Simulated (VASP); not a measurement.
# BaReTe3 (Pm-3m) in VASP: further runs

The runs below take BaReTe3 through single point, relaxation of cell and atoms, with PBEsol.

Everything below comes from runs of VASP 6.6.1. Logs are shortened: lines on timing, memory, paths and dates and some standing lists are left out, and cuts for length are marked.

### 1 The cell of the first run

It takes space group Pm-3m (No. 221, cubic). Conventional cell: a = 5.301 Å, b = 5.301 Å, c = 5.301 Å, α = 90.00°, β = 90.00°, γ = 90.00°. Within 4.9 Å of Ba (site symmetry m-3m) lie 12 Te at 3.75 Å and 8 Re at 4.59 Å. Within 3.5 Å of Re (site symmetry m-3m) lie 6 Te at 2.65 Å. Within 3.5 Å of Te (site symmetry 4/mmm) lie 2 Re at 2.65 Å.

### 2 Single point, PBEsol

Contents of INCAR:

```
SYSTEM = BaReTe3
PREC = Accurate
ENCUT = 520
EDIFF = 1E-7
ISMEAR = -1
SIGMA = 0.1
LREAL = .FALSE.
LASPH = .TRUE.
NELM = 60
ALGO = Normal
ISIF = 2
LWAVE = .FALSE.
LCHARG = .FALSE.
GGA = PS
NBANDS = 26
```

Contents of KPOINTS:

```
Automatic mesh
0
G
  4 4 4
  0 0 0
```

Contents of POSCAR:

```
BaReTe3
1.0
    5.3009461357      0.0000000000      0.0000000000
    0.0000000000      5.3009461357      0.0000000000
    0.0000000000      0.0000000000      5.3009461357
Ba Re Te
1 1 3
Direct
    0.0000000000      0.0000000000      0.0000000000
    0.5000000000      0.5000000000      0.5000000000
    0.5000000000      0.5000000000      0.0000000000
    0.0000000000      0.5000000000      0.5000000000
    0.5000000000      0.0000000000      0.5000000000
```

Potentials or basis: VASP PAW PBE potentials, release 64 (Ba_sv, Re, Te).

Launch:

```console
$ cat potpaw_PBE.64/Ba_sv/POTCAR potpaw_PBE.64/Re/POTCAR potpaw_PBE.64/Te/POTCAR > POTCAR
$ mpirun -np 1 vasp_std > vasp.out
```

OUTCAR:

```text
SYSTEM = BaReTe3
   PREC = Accurate
   ENCUT = 520
   EDIFF = 1E-7
   ISMEAR = -1
   LREAL = .FALSE.
   LASPH = .TRUE.
   NELM = 60
   ISIF = 2
   GGA = PS

 ion  position               nearest neighbor table
   1  0.000  0.000  0.000-   3 3.75   4 3.75   5 3.75   4 3.75   5 3.75   3 3.75   4 3.75   4 3.75
                             3 3.75   5 3.75   5 3.75   3 3.75
   2  0.500  0.500  0.500-   3 2.65   4 2.65   5 2.65   3 2.65   5 2.65   4 2.65
   3  0.500  0.500  0.000-   2 2.65   2 2.65   1 3.75   1 3.75   1 3.75   1 3.75
   4  0.000  0.500  0.500-   2 2.65   2 2.65   1 3.75   1 3.75   1 3.75   1 3.75
   5  0.500  0.000  0.500-   2 2.65   2 2.65   1 3.75   1 3.75   1 3.75   1 3.75

  LATTYP: Found a simple cubic cell.
 ALAT       =     5.3009461357

  Lattice vectors:

 A1 = (   5.3009461357,   0.0000000000,   0.0000000000)
 A2 = (   0.0000000000,   5.3009461357,   0.0000000000)
 A3 = (   0.0000000000,   0.0000000000,   5.3009461357)

Analysis of symmetry for initial positions (statically):
=====================================================================
 Subroutine PRICEL returns:
 Original cell was already a primitive cell.

 Routine SETGRP: Setting up the symmetry group for a
 simple cubic supercell.

 Subroutine GETGRP returns: Found 48 space group operations
 (whereof 48 operations were pure point group operations)
 out of a pool of 48 trial point group operations.

The static configuration has the point symmetry O_h .

Analysis of symmetry for dynamics (positions and initial velocities):
=====================================================================
 Subroutine PRICEL returns:
 Original cell was already a primitive cell.

 Routine SETGRP: Setting up the symmetry group for a
 simple cubic supercell.

 Subroutine GETGRP returns: Found 48 space group operations
 (whereof 48 operations were pure point group operations)
 out of a pool of 48 trial point group operations.

The dynamic configuration has the point symmetry O_h .

 Subroutine INISYM returns: Found 48 space group operations
 (whereof 48 operations are pure point group operations),
 and found     1 'primitive' translations

----------------------------------------------------------------------------------------

                                     Primitive cell

  volume of cell :     148.9567

  direct lattice vectors                    reciprocal lattice vectors
     5.300946136  0.000000000  0.000000000     0.188645569  0.000000000  0.000000000
     0.000000000  5.300946136  0.000000000     0.000000000  0.188645569  0.000000000
     0.000000000  0.000000000  5.300946136     0.000000000  0.000000000  0.188645569

  length of vectors
     5.300946136  5.300946136  5.300946136     0.188645569  0.188645569  0.188645569

  position of ions in fractional coordinates (direct lattice)
     0.000000000  0.000000000  0.000000000
     0.500000000  0.500000000  0.500000000
     0.500000000  0.500000000  0.000000000
     0.000000000  0.500000000  0.500000000
     0.500000000  0.000000000  0.500000000

  ion indices of the primitive-cell ions
   primitive index   ion index
                 1           1
                 2           2
                 3           3
                 4           4
                 5           5

----------------------------------------------------------------------------------------

 KPOINTS: Automatic mesh

Automatic generation of k-mesh.
 Grid dimensions read from file:
 generate k-points for:    4    4    4

 Generating k-lattice:

  Cartesian coordinates                     Fractional coordinates (reciprocal lattice)
     0.047161392  0.000000000  0.000000000     0.250000000  0.000000000  0.000000000
     0.000000000  0.047161392  0.000000000     0.000000000  0.250000000  0.000000000
     0.000000000  0.000000000  0.047161392     0.000000000  0.000000000  0.250000000

  Length of vectors
     0.047161392  0.047161392  0.047161392

  Shift w.r.t. Gamma in fractional coordinates (k-lattice)
     0.000000000  0.000000000  0.000000000

 Subroutine IBZKPT returns following result:
 ===========================================

 Found     10 irreducible k-points:

 Following reciprocal coordinates:
            Coordinates               Weight
  0.000000  0.000000  0.000000      1.000000
  0.250000  0.000000  0.000000      6.000000
  0.500000  0.000000  0.000000      3.000000
  0.250000  0.250000  0.000000     12.000000
  0.500000  0.250000  0.000000     12.000000
  0.500000  0.500000  0.000000      3.000000
  0.250000  0.250000  0.250000      8.000000
  0.500000  0.250000  0.250000     12.000000
  0.500000  0.500000  0.250000      6.000000
  0.500000  0.500000  0.500000      1.000000
   k-points           NKPTS =     10   k-points in BZ     NKDIM =     10   number of bands    NBANDS=     26
   number of dos      NEDOS =    301   number of ions     NIONS =      5
   total plane-waves  NPLWV =  64000
   dimension x,y,z NGX =    40 NGY =   40 NGZ =   40
   dimension x,y,z NGXF=    80 NGYF=   80 NGZF=   80
   ions per type =               1   1   3
   NGX,Y,Z   is equivalent  to a cutoff of  12.54, 12.54, 12.54 a.u.
   NGXF,Y,Z  is equivalent  to a cutoff of  25.09, 25.09, 25.09 a.u.
 SYSTEM =  BaReTe3
   PREC   = accura    normal or accurate (medium, high low for compatibility)
   ISTART =      0    job   : 0-new  1-cont  2-samecut
   ICHARG =      2    charge: 1-file 2-atom 10-const
   ISPIN  =      1    spin polarized calculation?
   LNONCOLLINEAR =      F non collinear calculations
   LSORBIT =      F    spin-orbit coupling
   LASPH  =      T    aspherical Exc in radial PAW
   ENCUT  =  520.0 eV  38.22 Ry    6.18 a.u.   9.86  9.86  9.86*2*pi/ulx,y,z
   NELM   =     60;   NELMIN=  2; NELMDL= -5     # of ELM steps
   EDIFF  = 0.1E-06   stopping-criterion for ELM
   LREAL  =      F    real-space projection
   EDIFFG = 0.1E-05   stopping-criterion for IOM
   NSW    =      0    number of steps for IOM
   IBRION =     -1    ionic relax: 0-MD 1-quasi-New 2-CG
   NFREE  =      0    steps in history (QN), initial steepest desc. (CG)
   ISIF   =      2    stress and relaxation
   ISYM   =      2    0-nonsym 1-usesym 2-fastsym
   POTIM  = 0.5000    time-step for ionic-motion
   TEBEG  =    0.0;   TEEND  =   0.0 temperature during run
   PSTRESS=    0.0 pullay stress
   NELECT =      35.0000    total number of electrons
   NUPDOWN=      -1.0000    fix difference up-down
   EMIN   =  10.00;   EMAX   =-10.00  energy-range for DOS
   EFERMI =   0.00;   METHOD = LEGACY
   ISMEAR =    -1;   SIGMA  =   0.10  broadening in eV -4-tet -1-fermi 0-gaus
   EFERMI_NEDOS =   21; number of points for ismear=-14 and -15
   IALGO  =     38    algorithm
   IMIX   =      4    mixing-type and parameters
     AMIX     =   0.40;   BMIX     =  1.00
     AMIX_MAG =   1.60;   BMIX_MAG =  1.00
  volume/ion in A,a.u.               =      29.79       201.04
  Fermi-wavevector in a.u.,A,eV,Ry     =   1.010208  1.909016 13.885019  1.020520
  Thomas-Fermi vector in A             =   2.143183
   LORBIT       =      0    0 simple, 1 ext, 2 COOP (PROOUT), +10 PAW based schemes
   GGA     = PS    functional components
   LHFCALC =     F    Hartree Fock is set to
   AEXX    =    0.0000 exact exchange contribution
   IVDW    =     0    specifies the selected vdW correction
   LEPSILON=     F    determine dielectric tensor
   LRPA    =     F    only Hartree local field effects (RPA)
 non-spin polarized calculation
  energy-cutoff  :      520.00
  volume of cell :      148.96
 maximum number of plane-waves:      4032
 NGX is ok and might be reduce to    40
   NGX = 19   NGY = 19   NGZ = 19

 number of electron      34.9999999 magnetization

 Free energy of the ion-electron system (eV)
  ---------------------------------------------------
  ext. energy  EPLUGINS =         0.00000000
  ---------------------------------------------------
  free energy    TOTEN  =       -26.70785054 eV

  energy without entropy =      -26.47312282  energy(sigma->0) =      -26.59048668

 E-fermi :   5.8632     XC(G=0):  -9.8678

 val. band max:        5.7939943017   @ k =   0.5000   0.0000   0.0000
 cond. band min:       5.9230324171   @ k =   0.2500   0.2500   0.0000
 fundamental gap:      0.1290381154
 Fermi energy:         5.8632072399

 k-point     1 :       0.0000    0.0000    0.0000
  band No.  band energies     occupation
      1     -22.3482      2.00000
      2      -7.5379      2.00000
      3      -7.5379      2.00000
      4      -7.5379      2.00000
      5      -6.9903      2.00000
      6      -5.1081      2.00000
[... 18 lines left out ...]
     25       8.5382      0.00000
     26       8.5389      0.00000

 k-point     2 :       0.2500    0.0000    0.0000
  band No.  band energies     occupation
      1     -22.3472      2.00000
      2      -7.7427      2.00000
      3      -7.5305      2.00000
      4      -7.5305      2.00000
      5      -6.5775      2.00000
      6      -5.1755      2.00000
[... 18 lines left out ...]
     25       8.7239      0.00000
     26       9.3656      0.00000

 k-point     3 :       0.5000    0.0000    0.0000
  band No.  band energies     occupation
      1     -22.3463      2.00000
      2      -7.8722      2.00000
      3      -7.5231      2.00000
      4      -7.5231      2.00000
      5      -6.0699      2.00000
      6      -5.4241      2.00000
[... 18 lines left out ...]
     25      10.1204      0.00000
     26      10.7677      0.00000

 k-point     4 :       0.2500    0.2500    0.0000
  band No.  band energies     occupation
      1     -22.3463      2.00000
      2      -7.7282      2.00000
      3      -7.6141      2.00000
      4      -7.5232      2.00000
      5      -6.3180      2.00000
      6      -5.1506      2.00000
[... 18 lines left out ...]
     25       9.4105      0.00000
     26       9.5042      0.00000
[... 90 lines left out ...]
      1     -22.3444      2.00000
      2      -7.7148      2.00000
      3      -7.6027      2.00000
      4      -7.5596      2.00000
      5      -5.8031      2.00000
      6      -5.2509      2.00000
[... 18 lines left out ...]
     25       9.7436      0.00000
     26      10.0481      0.00000

 k-point     9 :       0.5000    0.5000    0.2500
  band No.  band energies     occupation
      1     -22.3435      2.00000
      2      -7.6432      2.00000
      3      -7.6432      2.00000
      4      -7.5530      2.00000
      5      -5.6315      2.00000
      6      -5.2214      2.00000
[... 18 lines left out ...]
     25       9.8007      0.00000
     26       9.9780      0.00000

 k-point    10 :       0.5000    0.5000    0.5000
  band No.  band energies     occupation
      1     -22.3426      2.00000
      2      -7.5962      2.00000
      3      -7.5962      2.00000
      4      -7.5962      2.00000
      5      -5.2983      2.00000
      6      -5.2983      2.00000
[... 18 lines left out ...]
     25       9.5173      0.00000
     26      11.5704      0.00000

------------------------ aborting loop because EDIFF is reached ----------------------------------------

  FORCE on cell =-STRESS in cart. coord.  units (eV):
  Direction    XX          YY          ZZ          XY          YZ          ZX
  --------------------------------------------------------------------------------------
  -------------------------------------------------------------------------------------
  Total        1.2726183      1.2726183      1.2726183      0.0000000      0.0000000     -0.0000000
  in kB       13.6882705     13.6882705     13.6882705      0.0000000      0.0000000     -0.0000000
  external PRESSURE =      13.6882705 kB  Pullay stress =       0.0000000 kB

 VOLUME and BASIS-vectors are now :
 -----------------------------------------------------------------------------
  energy-cutoff  :      520.00
  volume of cell :      148.96
      direct lattice vectors                 reciprocal lattice vectors
     5.300946136  0.000000000  0.000000000     0.188645569  0.000000000  0.000000000
     0.000000000  5.300946136  0.000000000     0.000000000  0.188645569  0.000000000
     0.000000000  0.000000000  5.300946136     0.000000000  0.000000000  0.188645569

 POSITION                                       TOTAL-FORCE (eV/Angst)
 -----------------------------------------------------------------------------------
      0.00000      0.00000      0.00000         0.000000      0.000000      0.000000
      2.65047      2.65047      2.65047         0.000000      0.000000      0.000000
      2.65047      2.65047      0.00000         0.000000      0.000000      0.000000
      0.00000      2.65047      2.65047         0.000000      0.000000      0.000000
      2.65047      0.00000      2.65047         0.000000      0.000000      0.000000
 -----------------------------------------------------------------------------------
    total drift:                                0.000000     -0.000000     -0.000000

  FREE ENERGIE OF THE ION-ELECTRON SYSTEM (eV)
  ---------------------------------------------------
  free  energy   TOTEN  =       -26.7078505446 eV

  energy  without entropy=      -26.4731228227  energy(sigma->0) =      -26.59048668
```

Run time: 38 s. Hardware: 1 thread of Intel Xeon 8481C, shared host; peak memory 0.26 GiB.

Results:

```
Free energy            : -26.7079 eV
Pressure               : 1.4 GPa
Band gap on the k mesh : zero (an odd number of electrons rules out a gap without spin polarisation)
```

Levels at points of the mesh, in eV from the Fermi level:
```tsv
k point	band 14	band 15	band 16	band 17	band 18	band 19	band 20	band 21
(0.00, 0.00, 0.00)	-1.46	-1.46	-1.46	-0.28	-0.28	-0.18	-0.18	-0.18
(0.50, 0.00, 0.00)	-2.56	-1.86	-0.89	-0.89	-0.07	0.60	0.62	0.62
(0.50, 0.50, 0.00)	-2.17	-2.17	-0.09	0.09	0.17	0.30	0.30	2.97
(0.50, 0.50, 0.50)	0.31	0.31	0.31	0.36	0.36	0.36	1.88	2.90
```

Caveat: the PAW data sets were made with another functional, which shifts forces and pressure a little; spin-orbit coupling is left out, which moves the levels of the heavy elements; an odd number of electrons without spin polarisation forces a metal; a magnetic or distorted state may lie lower.

(Continued in part 2 of 2.)

The gap in the log of VASP goes by the Fermi energy; the results here count the filled bands.